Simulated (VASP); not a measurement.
# TbO2 (Fm-3m) in VASP: single point with r2SCAN+U

Aim: the single point of TbO2 with r2SCAN+U.

All numbers are computed with VASP 6.6.1; they aren't measurements. Logs are shortened: lines on timing, memory, paths and dates and some standing lists are left out, and cuts for length are marked.

## Step 1: The cell of the first run

Symmetry: Fm-3m, No. 225, cubic system. The conventional cell has a = 5.166 Å, b = 5.166 Å, c = 5.166 Å, α = 90.00°, β = 90.00°, γ = 90.00°. Tb (site symmetry m-3m) has 8 O at 2.24 Å within 3.0 Å. O (site symmetry -43m) has 4 Tb at 2.24 Å and 6 O at 2.58 Å within 3.0 Å.

## Step 2: Single point, r2SCAN+U, collinear spin, ferromagnetic start

POSCAR reads:

```
TbO2
1.0
    0.0000000000      2.5831845900      2.5831845900
    2.5831845900      0.0000000000      2.5831845900
    2.5831845900      2.5831845900      0.0000000000
Tb O
1 2
Direct
    0.0000000000      0.0000000000      0.0000000000
    0.2500000000      0.2500000000      0.2500000000
    0.7500000000      0.7500000000      0.7500000000
```

INCAR.step1 reads:

```
SYSTEM = TbO2
PREC = Accurate
ENCUT = 800
ISMEAR = -1
SIGMA = 0.1
LREAL = .False.
LASPH = .True.
NELM = 200
ISPIN = 2
MAGMOM = 7 0 0
LMAXMIX = 6
LDAU = .True.
LDAUTYPE = 2
LDAUL = 3 -1
LDAUU = 2.28 0
LDAUJ = 0 0
NBANDS = 26
GGA = PE
ALGO = Normal
EDIFF = 1E-5
LWAVE = .True.
LCHARG = .False.
GGA_COMPAT = .False.
```

INCAR.step2 reads:

```
SYSTEM = TbO2
PREC = Accurate
ENCUT = 800
EDIFF = 1E-6
ISMEAR = -1
SIGMA = 0.1
LREAL = .False.
LASPH = .True.
NELM = 200
ALGO = Normal
ISIF = 2
LWAVE = .False.
LCHARG = .False.
ISPIN = 2
MAGMOM = 7 0 0
LORBIT = 11
LMAXMIX = 6
LDAU = .True.
LDAUTYPE = 2
LDAUL = 3 -1
LDAUU = 2.28 0
LDAUJ = 0 0
LDAUPRINT = 1
METAGGA = R2SCAN
LMIXTAU = .True.
NBANDS = 26
ISTART = 1
GGA_COMPAT = .False.
```

KPOINTS reads:

```
Automatic mesh
0
Gamma
  8 8 8
  0 0 0
```

Potentials or basis: VASP PAW PBE potentials, release 64 (Tb, O).

Launch:

```sh
> cat potpaw_PBE.64/Tb/POTCAR potpaw_PBE.64/O/POTCAR > POTCAR
> cp INCAR.step1 INCAR
> mpirun -np 1 vasp_std > vasp.out
> cp INCAR.step2 INCAR
> mpirun -np 1 vasp_std > vasp.out
```

OUTCAR:

```text
SYSTEM = TbO2
   PREC = Accurate
   ENCUT = 800
   EDIFF = 1E-6
   ISMEAR = -1
   LREAL = .False.
   LASPH = .True.
   NELM = 200
   ISIF = 2
   ISPIN = 2
   LORBIT = 11
   METAGGA = R2SCAN
   ISTART = 1

 ion  position               nearest neighbor table
   1  0.000  0.000  0.000-   3 2.24   3 2.24   3 2.24   2 2.24   3 2.24   2 2.24   2 2.24   2 2.24

   2  0.250  0.250  0.250-   1 2.24   1 2.24   1 2.24   1 2.24
   3  0.750  0.750  0.750-   1 2.24   1 2.24   1 2.24   1 2.24

  LATTYP: Found a face centered cubic cell.
 ALAT       =     5.1663691800

  Lattice vectors:

 A1 = (   0.0000000000,   2.5831845900,   2.5831845900)
 A2 = (   2.5831845900,   0.0000000000,   2.5831845900)
 A3 = (   2.5831845900,   2.5831845900,   0.0000000000)

Analysis of symmetry for initial positions (statically):
=====================================================================
 Subroutine PRICEL returns:
 Original cell was already a primitive cell.

 Routine SETGRP: Setting up the symmetry group for a
 face centered cubic supercell.

 Subroutine GETGRP returns: Found 48 space group operations
 (whereof 48 operations were pure point group operations)
 out of a pool of 48 trial point group operations.

The static configuration has the point symmetry O_h .

Analysis of symmetry for dynamics (positions and initial velocities):
=====================================================================
 Subroutine PRICEL returns:
 Original cell was already a primitive cell.

 Routine SETGRP: Setting up the symmetry group for a
 face centered cubic supercell.

 Subroutine GETGRP returns: Found 48 space group operations
 (whereof 48 operations were pure point group operations)
 out of a pool of 48 trial point group operations.

The dynamic configuration has the point symmetry O_h .

Analysis of structural, dynamic, and magnetic symmetry:
=====================================================================
 Subroutine PRICEL returns:
 Original cell was already a primitive cell.

 Routine SETGRP: Setting up the symmetry group for a
 face centered cubic supercell.

 Subroutine GETGRP returns: Found 48 space group operations
 (whereof 48 operations were pure point group operations)
 out of a pool of 48 trial point group operations.

The overall configuration has the point symmetry O_h .

 Subroutine INISYM returns: Found 48 space group operations
 (whereof 48 operations are pure point group operations),
 and found     1 'primitive' translations

----------------------------------------------------------------------------------------
[... 124 lines left out ...]
   METAGGA = R2SCAN    functional components
   LHFCALC =     F    Hartree Fock is set to
   AEXX    =    0.0000 exact exchange contribution
   IVDW    =     0    specifies the selected vdW correction
   LEPSILON=     F    determine dielectric tensor
   LRPA    =     F    only Hartree local field effects (RPA)
 spin polarized calculation
  energy-cutoff  :      800.00
  volume of cell :       34.47
 maximum number of plane-waves:      1807
 NGX is ok and might be reduce to    36
   NGX = 17   NGY = 17   NGZ = 17

atom =   1  type =  1  l = 3

 onsite density matrix

spin component  1

  1.0005 -0.0000  0.0009  0.0000  0.0000 -0.0000 -0.0000
 -0.0000  1.0179 -0.0000 -0.0000 -0.0000 -0.0000  0.0000
  0.0009 -0.0000  1.0001 -0.0000  0.0000 -0.0000 -0.0000
  0.0000 -0.0000 -0.0000  1.0012  0.0000 -0.0000  0.0000
  0.0000 -0.0000  0.0000  0.0000  1.0001  0.0000 -0.0009
 -0.0000 -0.0000 -0.0000 -0.0000  0.0000  0.9994 -0.0000
 -0.0000  0.0000 -0.0000  0.0000 -0.0009 -0.0000  1.0005

spin component  2

  0.0642  0.0000  0.0285 -0.0000 -0.0000  0.0000 -0.0000
  0.0000  0.2278 -0.0000 -0.0000  0.0000 -0.0000 -0.0000
  0.0285 -0.0000  0.0495 -0.0000 -0.0000  0.0000  0.0000
 -0.0000 -0.0000 -0.0000  0.0863  0.0000  0.0000 -0.0000
 -0.0000  0.0000 -0.0000  0.0000  0.0495  0.0000 -0.0285
  0.0000 -0.0000  0.0000  0.0000  0.0000  0.0275  0.0000
 -0.0000 -0.0000  0.0000 -0.0000 -0.0285  0.0000  0.0642

 occupancies and eigenvectors

  o =  0.0275  v =  0.0000  0.0000  0.0000  0.0000  0.0000  0.0000  0.0000  0.0000  0.0000 -0.0000 -0.0000  0.0000  1.0000  0.0000      0.0000  0.0000  0.0000  0.0000  0.0000  0.0000  0.0000  0.0000  0.0000  0.0000  0.0000  0.0000  0.0000  0.0000
  o =  0.0275  v =  0.0000  0.0000  0.0000  0.0000  0.0000  0.0000  0.0000 -0.6124  0.0000  0.7906 -0.0000 -0.0002  0.0000 -0.0001      0.0000  0.0000  0.0000  0.0000  0.0000  0.0000  0.0000  0.0000  0.0000  0.0000  0.0000  0.0000  0.0000  0.0000
  o =  0.0275  v =  0.0000  0.0000  0.0000  0.0000  0.0000  0.0000  0.0000 -0.0001  0.0000  0.0002  0.0000  0.7906 -0.0000  0.6124      0.0000  0.0000  0.0000  0.0000  0.0000  0.0000  0.0000  0.0000  0.0000  0.0000  0.0000  0.0000  0.0000  0.0000
  o =  0.0863  v =  0.0000  0.0000  0.0000  0.0000  0.0000  0.0000  0.0000 -0.0000 -0.0000 -0.0000 -1.0000  0.0000 -0.0000 -0.0000      0.0000  0.0000  0.0000  0.0000  0.0000  0.0000  0.0000  0.0000  0.0000  0.0000  0.0000  0.0000  0.0000  0.0000
  o =  0.0863  v =  0.0000  0.0000  0.0000  0.0000  0.0000  0.0000  0.0000 -0.7906 -0.0000 -0.6124  0.0000 -0.0002 -0.0000  0.0003      0.0000  0.0000  0.0000  0.0000  0.0000  0.0000  0.0000  0.0000  0.0000  0.0000  0.0000  0.0000  0.0000  0.0000
  o =  0.0863  v =  0.0000  0.0000  0.0000  0.0000  0.0000  0.0000  0.0000  0.0003  0.0000  0.0002 -0.0000 -0.6124  0.0000  0.7906      0.0000  0.0000  0.0000  0.0000  0.0000  0.0000  0.0000  0.0000  0.0000  0.0000  0.0000  0.0000  0.0000  0.0000
  o =  0.2278  v =  0.0000  0.0000  0.0000  0.0000  0.0000  0.0000  0.0000  0.0000 -1.0000  0.0000  0.0000 -0.0000  0.0000  0.0000      0.0000  0.0000  0.0000  0.0000  0.0000  0.0000  0.0000  0.0000  0.0000  0.0000  0.0000  0.0000  0.0000  0.0000
  o =  0.9994  v =  0.0002  0.0000 -0.0003 -0.0000  0.7906 -0.0000  0.6124  0.0000  0.0000  0.0000  0.0000  0.0000  0.0000  0.0000      0.0000  0.0000  0.0000  0.0000  0.0000  0.0000  0.0000  0.0000  0.0000  0.0000  0.0000  0.0000  0.0000  0.0000
  o =  0.9994  v = -0.6124  0.0000  0.7906  0.0000  0.0003  0.0000  0.0002  0.0000  0.0000  0.0000  0.0000  0.0000  0.0000  0.0000      0.0000  0.0000  0.0000  0.0000  0.0000  0.0000  0.0000  0.0000  0.0000  0.0000  0.0000  0.0000  0.0000  0.0000
  o =  0.9994  v = -0.0000  0.0000  0.0000 -0.0000 -0.0000 -1.0000 -0.0000  0.0000  0.0000  0.0000  0.0000  0.0000  0.0000  0.0000      0.0000  0.0000  0.0000  0.0000  0.0000  0.0000  0.0000  0.0000  0.0000  0.0000  0.0000  0.0000  0.0000  0.0000
  o =  1.0012  v = -0.7900 -0.0000 -0.6120  0.0000  0.0223  0.0000 -0.0288  0.0000  0.0000  0.0000  0.0000  0.0000  0.0000  0.0000      0.0000  0.0000  0.0000  0.0000  0.0000  0.0000  0.0000  0.0000  0.0000  0.0000  0.0000  0.0000  0.0000  0.0000
  o =  1.0012  v = -0.0288 -0.0000 -0.0223 -0.0002 -0.6120  0.0000  0.7900  0.0000  0.0000  0.0000  0.0000  0.0000  0.0000  0.0000      0.0000  0.0000  0.0000  0.0000  0.0000  0.0000  0.0000  0.0000  0.0000  0.0000  0.0000  0.0000  0.0000  0.0000
  o =  1.0012  v = -0.0000 -0.0000 -0.0000 -1.0000  0.0001  0.0000 -0.0001  0.0000  0.0000  0.0000  0.0000  0.0000  0.0000  0.0000      0.0000  0.0000  0.0000  0.0000  0.0000  0.0000  0.0000  0.0000  0.0000  0.0000  0.0000  0.0000  0.0000  0.0000
  o =  1.0179  v =  0.0000 -1.0000  0.0000  0.0000  0.0000 -0.0000 -0.0000  0.0000  0.0000  0.0000  0.0000  0.0000  0.0000  0.0000      0.0000  0.0000  0.0000  0.0000  0.0000  0.0000  0.0000  0.0000  0.0000  0.0000  0.0000  0.0000  0.0000  0.0000

 number of electron      31.0000001 magnetization       6.9986120

 Free energy of the ion-electron system (eV)
  ---------------------------------------------------
  ext. energy  EPLUGINS =         0.00000000
  ---------------------------------------------------
  free energy    TOTEN  =       -60.41992013 eV

  energy without entropy =      -60.41831565  energy(sigma->0) =      -60.41911789

 E-fermi :   3.2285     XC(G=0): -12.7931

 val. band max:        2.8825147942   @ k =   0.5000   0.5000   0.0000
 cond. band min:       3.7862238314   @ k =   0.5000   0.0000   0.0000
 fundamental gap:      0.9037090371
 Fermi energy:         3.2284991562

 spin component 1

 k-point     1 :       0.0000    0.0000    0.0000
  band No.  band energies     occupation
      1     -44.7713      1.00000
      2     -19.9033      1.00000
      3     -19.9033      1.00000
      4     -19.9033      1.00000
      5     -16.0805      1.00000
      6     -14.0766      1.00000
[... 1385 lines left out ...]
     25      15.7829      0.00000
     26      19.9220      0.00000

 [... further k-points ...]

------------------------ aborting loop because EDIFF is reached ----------------------------------------

  FORCE on cell =-STRESS in cart. coord.  units (eV):
  Direction    XX          YY          ZZ          XY          YZ          ZX
  --------------------------------------------------------------------------------------
  -------------------------------------------------------------------------------------
  Total        2.8039974      2.8039974      2.8039974     -0.0000000     -0.0000000     -0.0000000
  in kB      130.3142372    130.3142372    130.3142372     -0.0000000     -0.0000000     -0.0000000
  external PRESSURE =     130.3142372 kB  Pullay stress =       0.0000000 kB

 VOLUME and BASIS-vectors are now :
 -----------------------------------------------------------------------------
  energy-cutoff  :      800.00
  volume of cell :       34.47
      direct lattice vectors                 reciprocal lattice vectors
     0.000000000  2.583184590  2.583184590    -0.193559532  0.193559532  0.193559532
     2.583184590  0.000000000  2.583184590     0.193559532 -0.193559532  0.193559532
     2.583184590  2.583184590  0.000000000     0.193559532  0.193559532 -0.193559532

 POSITION                                       TOTAL-FORCE (eV/Angst)
 -----------------------------------------------------------------------------------
      0.00000      0.00000      0.00000        -0.000000      0.000000      0.000000
      1.29159      1.29159      1.29159        -0.000000     -0.000000     -0.000000
      3.87478      3.87478      3.87478         0.000000      0.000000      0.000000
 -----------------------------------------------------------------------------------
    total drift:                               -0.000000      0.000000      0.000000

  FREE ENERGIE OF THE ION-ELECTRON SYSTEM (eV)
  ---------------------------------------------------
  free  energy   TOTEN  =       -60.4199201313 eV

  energy  without entropy=      -60.4183156543  energy(sigma->0) =      -60.41911789

 total charge

# of ion       s       p       d       f       tot
--------------------------------------------------
    1        2.060   5.738   0.674   7.576  16.048
    2        1.574   3.535   0.000   0.000   5.109
    3        1.574   3.535   0.000   0.000   5.109
--------------------------------------------------
tot          5.207  12.808   0.674   7.576  26.265

 magnetization (x)

# of ion       s       p       d       f       tot
--------------------------------------------------
    1       -0.013  -0.090   0.027   6.448   6.373
    2        0.005   0.196   0.000   0.000   0.201
    3        0.005   0.196   0.000   0.000   0.201
--------------------------------------------------
tot         -0.003   0.303   0.027   6.448   6.775
```

It took 11 min on 1 thread of Intel Xeon Platinum 8488C (Sapphire Rapids), shared host; peak memory 0.32 GiB.

What came out:

| Quantity | Value |
| --- | --- |
| Free energy | -60.4199 eV |
| Pressure | 13.0 GPa |
| Band gap on the k mesh | 0.90 eV (least direct gap 1.13 eV) |
| Net moment | 7.00 μB per cell |
| Site moments | Tb +6.37; O +0.20 μB |
| Valence electrons inside the program's atomic spheres | Tb 16.05; O 5.11 |

Eigenvalues of the final occupation matrices:
| site | spin | trace | eigenvalues |
| --- | --- | --- | --- |
| site 1 f | 1 | 7.02 | 1.00 1.00 1.00 1.00 1.00 1.00 1.02 |
| site 1 f | 2 | 0.57 | 0.03 0.03 0.03 0.09 0.09 0.09 0.23 |

Caveat: the magnetic or orbital state may not be the lowest; the cell stands under pressure; the PAW data sets were made with another functional, which shifts forces and pressure a little; spin-orbit coupling is left out, which moves the levels of the heavy elements.
